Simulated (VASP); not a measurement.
VASP runs on WSe$_{2}$ (space group P6_3/mmc) share one base input (PBE GGA, plane waves, VASP's PBE PAW potentials (set 64)) and change the settings named in each case.

**INCAR**
```
ALGO = Normal
EDIFF = 1E-6
ENCUT = 300
GGA = PE
ISIF = 2
ISMEAR = -1
LASPH = .TRUE.
LCHARG = .FALSE.
LMAXMIX = 6
LREAL = .FALSE.
LWAVE = .FALSE.
NELM = 100
PREC = Accurate
SIGMA = 0.01
SYSTEM = WSe2
```

**KPOINTS**
```
K-points
0
Gamma
 9 9 2
0 0 0
```

POSCAR:
```
WSe2
3.3830090
  1.0000000000   0.0000000000   0.0000000000
 -0.4999998522   0.8660254820   0.0000000000
  0.0000000000   0.0000000000   4.1377947856
W Se
2 4
Cartesian
  0.5000005493   0.2886748720   3.1033460892
 -0.0000004015   0.5773506100   1.0344486964
 -0.0000004015   0.5773506100   3.6040192583
  0.5000005493   0.2886748720   0.5337755273
  0.5000005493   0.2886748720   1.5351218655
 -0.0000004015   0.5773506100   2.6026729202
```

POTCAR, in this order: W_sv Se (PBE.64 set). Program: vasp_std.

```
change                                                                                                                                                  E(σ→0) (eV/atom)  pressure (GPa)  largest force (eV/Å)
------------------------------------------------------------------------------------------------------------------------------------------------------  ----------------  --------------  --------------------
base run                                                                                                                                                         -7.1911           -4.85                 0.578
EDIFF = 1E-09, ENCUT = 420, KPOINTS 13×13×3 Γ-centred mesh                                                                                                       -7.1918           -4.66                 0.582
EDIFF = 1E-03, ENCUT = 240, GGA removed, KPOINTS 6×6×6 Γ-centred mesh, POTCAR W_sv Se (LDA.64 set)                                                               -7.9952      (withheld)            (withheld)
ISMEAR = 0, SIGMA = 0.272, KPOINTS 4×4×4 Γ-centred mesh shifted by (0.5, 0.5, 0.5)                                                                               -7.1862      (withheld)            (withheld)
ENCUT = 210, KPOINTS 8×8×8 Γ-centred mesh shifted by (0.5, 0.5, 0.5)                                                                                             -7.1861           -6.33                 0.560
EDIFF = 1E-04, ENCUT = 150, KPOINTS 8×8×8 Γ-centred mesh shifted by (0.5, 0.5, 0.5)                                                                              -7.1687          -32.45                 0.934
ENCUT = 240, KPOINTS 2×2×2 Γ-centred mesh                                                                                                                        -6.8556           -3.16                 0.325
AEXX = 0.2, AGGAC = 0.81, AGGAX = 0.72, ALDAC = 0.19, GGA = B3, HFRCUT = -1, ISYM = 3, LHFCALC = .TRUE., PRECFOCK = Fast, KPOINTS 2×2×2 Γ-centred mesh          -10.8031         -102.21                 0.401
```

Q: Fill in the missing entries.

A: 
- ISMEAR = 0, SIGMA = 0.272, KPOINTS 4×4×4 Γ-centred mesh shifted by (0.5, 0.5, 0.5), pressure (GPa): -4.77
- ISMEAR = 0, SIGMA = 0.272, KPOINTS 4×4×4 Γ-centred mesh shifted by (0.5, 0.5, 0.5), largest force (eV/Å): 0.567
- EDIFF = 1E-03, ENCUT = 240, GGA removed, KPOINTS 6×6×6 Γ-centred mesh, POTCAR W_sv Se (LDA.64 set), pressure (GPa): -10.89
- EDIFF = 1E-03, ENCUT = 240, GGA removed, KPOINTS 6×6×6 Γ-centred mesh, POTCAR W_sv Se (LDA.64 set), largest force (eV/Å): 1.078

Energies of different potentials or functionals have different zeros.  Unless said otherwise, spin-orbit coupling is left out, though it shifts the bands of the heavy elements here. At 300 eV and below the pressure can carry a Pulay error, which dominates it at 150 eV. The pressure of -102.21 GPa in the hybrid (GGA = B3) run is a numerical artefact, likely of truncated exact exchange on a 2×2×2 mesh in this long cell, and says nothing about the functional; that run's energy and force aren't converged with the mesh either.

Left out are runs that ran out of time, are held back, or changed the cell or the kind of run, fixed moments of cells without a moment, rows past the twelfth, gaps on odd meshes, pressures of charged cells and columns that move by less than the noise.

The structure comes from a computed database's WSe2 entry; how it stands against other phases isn't given here. The cell was not relaxed at this level, forces remain on its atoms, its lattice was scaled by up to 2.5 %.
